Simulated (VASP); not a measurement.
VASP runs on Rh (fcc) share one base input (PBE GGA, plane waves, VASP's PBE PAW potentials (set 64)) and change the settings named in each case.

POSCAR:
```
Rh
1
    0.0000000000     1.8805890000     1.9432850000
    1.9066420000     0.0000000000     1.9432850000
    1.9066420000     1.8805890000     0.0000000000
Rh
1
Direct
  0.0000000000   0.0000000000   0.0000000000
```

File KPOINTS:
```
kpoints
0
G
  15 15 15
0 0 0
```

### INCAR
```
SYSTEM = Rh
PREC = Accurate; ENCUT = 400; LREAL = .FALSE.
LASPH = .TRUE.
EDIFF = 1E-6; NELM = 100; ALGO = Normal
LMAXMIX = 4
ISMEAR = 1; SIGMA = 0.1
GGA = PE
ISIF = 2
LWAVE = .FALSE.; LCHARG = .FALSE.
```

POTCAR, in this order: Rh_pv (PBE.64 set). Program: vasp_std.

```tsv
change	E(σ→0) (eV/atom)	pressure (GPa)	−TS (eV)	irreducible k-points
base run	-7.2500	0.82	-0.0002	512
KPOINTS 7×7×7 Monkhorst-Pack mesh	-7.3094	-0.32	0.0002	64
KPOINTS 9×9×9 Monkhorst-Pack mesh	-7.2417	0.93	-0.0013	125
KPOINTS 10×10×10 Monkhorst-Pack mesh	-7.2523	0.83	0.0001	500
KPOINTS 14×14×14 Monkhorst-Pack mesh	-7.2508	0.85	0.0000	1372
```

The crystal is fcc Rh with its lattice strained from cubic to orthorhombic (Fmmm). The cell was not relaxed at this level.
